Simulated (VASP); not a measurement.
RaF2:

```
CELL_PARAMETERS angstrom
0.00000 3.18400 3.18400
3.18400 0.00000 3.18400
3.18400 3.18400 0.00000
ATOMIC_POSITIONS crystal
Ra 0.00000 0.00000 0.00000
F 0.75000 0.75000 0.75000
F 0.25000 0.25000 0.25000
```

```yaml
Program: VASP 6.6.1
Task: single point
Functional: PBE
Potentials_or_basis: VASP PAW PBE potentials, release 64 (Ra_sv, F)
Cutoff: 520 eV
k_mesh: 7 × 7 × 7
Occupations: fermi-dirac, width 0.05 eV
Spin: no spin polarisation
```

On this cell: pressure 1.8 GPa; largest force zero by symmetry; band gap on the k mesh 6.08 eV, indirect (least direct gap 6.22 eV).

The same run follows on a disturbed copy (atoms moved at random, drawn with an rms of 0.05 Å):

```xyz
3
Lattice="0.0000 3.1840 3.1840 3.1840 0.0000 3.1840 3.1840 3.1840 0.0000" Properties=species:S:1:pos:R:3 pbc="T T T"
Ra   -0.0282   -0.0064    0.0080
F     4.7937    4.8094    4.7815
F     1.5772    1.5945    1.5992
```

Question: What changes?

Answer: The energy moves by +1.5 meV/atom; pressure 1.8 GPa; largest force 0.150 eV/Å; band gap on the k mesh 6.07 eV, indirect (least direct gap 6.19 eV).

Forces in eV/Å, atoms in the order of the input:
```
Ra   0.103  0.084  0.005
F   -0.112 -0.100 -0.006
F    0.010  0.016  0.001
```

Stress tensor (GPa, compression positive):
```
1.83 0.02 0.22
0.02 1.83 0.23
0.22 0.23 1.84
```

Caveats: spin-orbit coupling is left out, which moves the levels of the heavy elements; an odd mesh through Γ misses points on the zone boundary, where band edges often lie.

Of two timed runs behind this (PBE single point; inputs of 3 atoms), the shorter needed 34 s of wall time and the longer 4 min, on one MPI rank of Intel Xeon Platinum 8488C (Sapphire Rapids). Launch command: `mpirun -np 1 vasp_std > vasp.out`. The hosts were shared, so the times are rough.
